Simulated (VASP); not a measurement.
Calculation: TPSS meta-GGA, VASP's PBE PAW potentials (set 64) (plane waves; VASP).

The input files of a VASP run:

File KPOINTS_OPT:
```
k-points along high-symmetry lines
10
Line-mode
Reciprocal
  0.000000   0.000000   0.000000 ! GAMMA
  0.500000   0.000000   0.500000 ! X

  0.500000   0.000000   0.500000 ! X
  0.625000   0.250000   0.625000 ! U

  0.375000   0.375000   0.750000 ! K
  0.000000   0.000000   0.000000 ! GAMMA

  0.000000   0.000000   0.000000 ! GAMMA
  0.500000   0.500000   0.500000 ! L

  0.500000   0.500000   0.500000 ! L
  0.500000   0.250000   0.750000 ! W

  0.500000   0.250000   0.750000 ! W
  0.500000   0.000000   0.500000 ! X
```

### POSCAR
```
Na2S
4.6545920
  0.0000000000   0.7071068193   0.7071068193
  0.7071068193   0.0000000000   0.7071068193
  0.7071068193   0.7071068193   0.0000000000
Na S
2 1
direct
  0.2500000000   0.2500000000   0.2500000000
  0.7500000000   0.7500000000   0.7500000000
  0.0000000000   0.0000000000   0.0000000000
```

### INCAR
```
SYSTEM=Na2S
PREC=Accurate; ENCUT=520; LREAL=.False.
LASPH=.True.
EDIFF=1E-7; NELM=100; ALGO=Normal
LMIXTAU=.True.
ISMEAR=-5
METAGGA=TPSS
ISIF=2
LWAVE=.False.; LCHARG=.False.; LORBIT=11
NEDOS=601
LEFG=.True.
```

### KPOINTS
```
Regular mesh
0
Gamma
  7 7 7
```

POTCAR, in this order: Na_pv S (PBE.64 set). Program: vasp_std.

The run wrote:

File OUTCAR:
```
 ion  position               nearest neighbor table
   1  0.250  0.250  0.250-
   2  0.750  0.750  0.750-
   3  0.000  0.000  0.000-
  LATTYP: Found a face centered cubic cell.
 ALAT       =     6.5825874888
 Subroutine PRICEL returns:
 Original cell was already a primitive cell.
 Subroutine GETGRP returns: Found 48 space group operations
The static configuration has the point symmetry O_h .
The dynamic configuration has the point symmetry O_h .
 Subroutine INISYM returns: Found 48 space group operations
 Subroutine IBZKPT returns following result:
 Found     20 irreducible k-points:

 Following reciprocal coordinates:
            Coordinates               Weight
  0.000000  0.000000  0.000000      1.000000
  0.142857  0.000000  0.000000      8.000000
  0.285714  0.000000  0.000000      8.000000
  0.428571  0.000000  0.000000      8.000000
  0.142857  0.142857  0.000000      6.000000
  0.285714  0.142857  0.000000     24.000000
  0.428571  0.142857  0.000000     24.000000
 -0.428571  0.142857  0.000000     24.000000
 -0.285714  0.142857  0.000000     24.000000
 -0.142857  0.142857  0.000000     12.000000
  0.285714  0.285714  0.000000      6.000000
  0.428571  0.285714  0.000000     24.000000
 -0.428571  0.285714  0.000000     24.000000
 -0.285714  0.285714  0.000000     12.000000
  0.428571  0.428571  0.000000      6.000000
 -0.428571  0.428571  0.000000     12.000000
  0.428571  0.285714  0.142857     24.000000
 -0.428571  0.285714  0.142857     48.000000
 -0.428571  0.428571  0.142857     24.000000
 -0.285714  0.428571  0.142857     24.000000
   k-points           NKPTS =     20   k-points in BZ     NKDIM =     20   number of bands    NBANDS=     14
   number of dos      NEDOS =    601   number of ions     NIONS =      3
   total plane-waves  NPLWV =  46656
   dimension x,y,z NGX =    36 NGY =   36 NGZ =   36
   dimension x,y,z NGXF=    72 NGYF=   72 NGZF=   72
   ions per type =               2   1
   PREC   = accura    normal or accurate (medium, high low for compatibility)
   ISTART =      0    job   : 0-new  1-cont  2-samecut
   ICHARG =      2    charge: 1-file 2-atom 10-const
   ISPIN  =      1    spin polarized calculation?
   LNONCOLLINEAR =      F non collinear calculations
   LSORBIT =      F    spin-orbit coupling
   INIWAV =      1    electr: 0-lowe 1-rand  2-diag
   ENCUT  =  520.0 eV  38.22 Ry    6.18 a.u.   8.65  8.65  8.65*2*pi/ulx,y,z
   NELM   =    100;   NELMIN=  2; NELMDL= -5     # of ELM steps
   EDIFF  = 0.1E-06   stopping-criterion for ELM
   LREAL  =      F    real-space projection
   NLSPLINE    = F    spline interpolate recip. space projectors
   LMAXMIX     =    2 max onsite mixed and CHGCAR
   VOSKOWN=      0    Vosko Wilk Nusair interpolation
   EDIFFG = 0.1E-05   stopping-criterion for IOM
   NSW    =      0    number of steps for IOM
   NBLOCK =      1;   KBLOCK =      1    inner block; outer block
   IBRION =     -1    ionic relax: 0-MD 1-quasi-New 2-CG
   NFREE  =      0    steps in history (QN), initial steepest desc. (CG)
   ISIF   =      2    stress and relaxation
   ISYM   =      2    0-nonsym 1-usesym 2-fastsym
   TEIN   =    0.0    initial temperature
   TEBEG  =    0.0;   TEEND  =   0.0 temperature during run
   SMASS  =  -3.00    Nose mass-parameter (am)
   PSTRESS=    0.0 pullay stress
   NELECT =      20.0000    total number of electrons
   EFERMI =   0.00;   METHOD = LEGACY
   ISMEAR =    -5;   SIGMA  =   0.20  broadening in eV -4-tet -1-fermi 0-gaus
   IALGO  =     38    algorithm
   LDIAG  =      T    sub-space diagonalisation (order eigenvalues)
   IMIX   =      4    mixing-type and parameters
     AMIX     =   0.40;   BMIX     =  1.00
...
```

File OSZICAR:
```
       N       E                     dE             d eps       ncg     rms          rms(c)
DAV:   1     0.141750152668E+03    0.14175E+03   -0.11060E+04   560   0.158E+03
DAV:   2    -0.590663990099E+01   -0.14766E+03   -0.14587E+03   614   0.391E+02
DAV:   3    -0.180766014113E+02   -0.12170E+02   -0.12123E+02   718   0.112E+02
DAV:   4    -0.182916764957E+02   -0.21508E+00   -0.21492E+00   710   0.164E+01
DAV:   5    -0.182958276673E+02   -0.41512E-02   -0.41510E-02   718   0.224E+00    0.421E+00
DAV:   6    -0.220204254700E+02   -0.37246E+01   -0.50851E+00   560   0.330E+01    0.177E+00
DAV:   7    -0.211735000142E+02    0.84693E+00   -0.13229E+00   662   0.204E+01    0.161E+00
DAV:   8    -0.221195416005E+02   -0.94604E+00   -0.35062E-01   638   0.101E+01    0.120E+00
DAV:   9    -0.221259577541E+02   -0.64162E-02   -0.12346E-02   560   0.171E+00    0.836E-01
DAV:  10    -0.221555296983E+02   -0.29572E-01   -0.44612E-02   572   0.246E+00    0.451E-01
DAV:  11    -0.221598903844E+02   -0.43607E-02   -0.25511E-03   596   0.547E-01    0.426E-01
DAV:  12    -0.221536180121E+02    0.62724E-02   -0.59084E-03   572   0.882E-01    0.654E-01
DAV:  13    -0.221602565366E+02   -0.66385E-02   -0.83421E-03   560   0.108E+00    0.172E-01
DAV:  14    -0.221581045152E+02    0.21520E-02   -0.34296E-03   560   0.417E-01    0.195E-01
DAV:  15    -0.221418419757E+02    0.16263E-01   -0.88835E+00   560   0.320E+02    0.219E-01
DAV:  16    -0.221610980472E+02   -0.19256E-01   -0.11090E-01   560   0.298E+00    0.463E-02
DAV:  17    -0.221611438091E+02   -0.45762E-04   -0.28315E-04   668   0.144E-01    0.337E-02
DAV:  18    -0.221612295680E+02   -0.85759E-04   -0.58718E-05   596   0.877E-02    0.115E-02
DAV:  19    -0.221611497830E+02    0.79785E-04   -0.77498E-05   584   0.813E-02    0.985E-03
DAV:  20    -0.221612373704E+02   -0.87587E-04   -0.40945E-05   572   0.582E-02    0.921E-03
DAV:  21    -0.221612452121E+02   -0.78416E-05   -0.20024E-05   596   0.266E-02    0.512E-03
DAV:  22    -0.221612494973E+02   -0.42853E-05   -0.11336E-05   566   0.207E-02    0.254E-03
DAV:  23    -0.221612511743E+02   -0.16770E-05   -0.21498E-06   602   0.960E-03    0.211E-03
DAV:  24    -0.221612521360E+02   -0.96161E-06   -0.25560E-07   588   0.402E-03    0.214E-03
DAV:  25    -0.221612522608E+02   -0.12486E-06   -0.24944E-07   588   0.349E-03    0.197E-03
DAV:  26    -0.221612528598E+02   -0.59902E-06   -0.40811E-07   576   0.327E-03    0.130E-03
DAV:  27    -0.221612529679E+02   -0.10808E-06   -0.23570E-07   568   0.260E-03    0.938E-04
DAV:  28    -0.221612530476E+02   -0.79660E-07   -0.21505E-07   566   0.226E-03
   1 F= -.22161253E+02 E0= -.22161253E+02  d E =0.000000E+00
       N       E                     dE             ncg
       N       E                     dE             ncg
       N       E                     dE             ncg
```

### OUTCAR
```
------------------------ aborting loop because EDIFF is reached ----------------------------------------
  FORCE on cell =-STRESS in cart. coord.  units (eV):
  Direction    XX          YY          ZZ          XY          YZ          ZX
  --------------------------------------------------------------------------------------
  Total       -0.0103581     -0.0103581     -0.0103581      0.0000000      0.0000000     -0.0000000
  in kB       -0.2327347     -0.2327347     -0.2327347      0.0000000      0.0000000     -0.0000000
  external PRESSURE =      -0.2327347 kB  Pullay stress =       0.0000000 kB
  volume of cell :       71.31
      direct lattice vectors                 reciprocal lattice vectors
     0.000000000  3.291293744  3.291293744    -0.151915945  0.151915945  0.151915945
     3.291293744  0.000000000  3.291293744     0.151915945 -0.151915945  0.151915945
     3.291293744  3.291293744  0.000000000     0.151915945  0.151915945 -0.151915945
 POSITION                                       TOTAL-FORCE (eV/Angst)
 -----------------------------------------------------------------------------------
      1.64565      1.64565      1.64565        -0.000000     -0.000000      0.000000
      4.93694      4.93694      4.93694         0.000000      0.000000     -0.000000
      0.00000      0.00000      0.00000         0.000000     -0.000000      0.000000
 -----------------------------------------------------------------------------------
    total drift:                                0.000000      0.000000      0.000000
  FREE ENERGIE OF THE ION-ELECTRON SYSTEM (eV)
  ---------------------------------------------------
  free  energy   TOTEN  =       -22.1612530476 eV

  energy  without entropy=      -22.1612530476  energy(sigma->0) =      -22.16125305

 total charge

# of ion       s       p       d       tot
------------------------------------------
    1        0.060   5.992   0.000   6.053
    2        0.060   5.992   0.000   6.053
    3        1.297   2.436   0.000   3.733
--------------------------------------------------
tot          1.418  14.421   0.000  15.839

 Electric field gradients after diagonalization (V/A^2)
 (convention: |V_zz| > |V_xx| > |V_yy|)
----------------------------------------------------------------------
 ion       V_xx      V_yy      V_zz     asymmetry (V_yy - V_xx)/ V_zz
----------------------------------------------------------------------
   1      -0.002    -0.002     0.004       0.000
   2      -0.002    -0.002     0.004       0.000
   3       0.000     0.000    -0.000       0.000
```
(Selected blocks of OUTCAR.)

### OUTCAR
```
 val. band max:       -0.0003858020   @ k =   0.0000   0.0000   0.0000

 cond. band min:       2.6497196667   @ k =   0.0000   0.0000   0.0000


 Fermi energy:         0.0037058867

 k-point     1 :       0.0000    0.0000    0.0000
  band No.  band energies     occupation
      1     -22.4844      2.00000
      2     -22.4844      2.00000
      3     -22.4844      2.00000
      4     -22.4359      2.00000
      5     -22.4359      2.00000
      6     -22.4359      2.00000
      7     -10.3448      2.00000
      8      -0.0004      2.00000
      9      -0.0004      2.00000
     10      -0.0004      2.00000
     11       2.6497      0.00000
     12       7.9693      0.00000
     13       7.9693      0.00000
     14       7.9693      0.00000

 k-point     2 :       0.1429    0.0000    0.0000
  band No.  band energies     occupation
      1     -22.4829      2.00000
      2     -22.4822      2.00000
      3     -22.4822      2.00000
      4     -22.4396      2.00000
      5     -22.4385      2.00000
      6     -22.4385      2.00000
      7     -10.3026      2.00000
      8      -0.4410      2.00000
      9      -0.0261      2.00000
     10      -0.0261      2.00000
     11       3.2289      0.00000
     12       7.6845      0.00000
     13       8.0674      0.00000
     14       8.0674      0.00000

 k-point     3 :       0.2857    0.0000    0.0000
  band No.  band energies     occupation
      1     -22.4783      2.00000
      2     -22.4758      2.00000
      3     -22.4758      2.00000
      4     -22.4489      2.00000
      5     -22.4455      2.00000
      6     -22.4455      2.00000
      7     -10.2052      2.00000
      8      -1.1260      2.00000
      9      -0.0817      2.00000
     10      -0.0817      2.00000
     11       4.2308      0.00000
     12       7.0915      0.00000
     13       7.7398      0.00000
     14       7.7398      0.00000

 k-point     4 :       0.4286    0.0000    0.0000
  band No.  band energies     occupation
...
```

The compound is Na2S in the antifluorite structure. It was relaxed first.
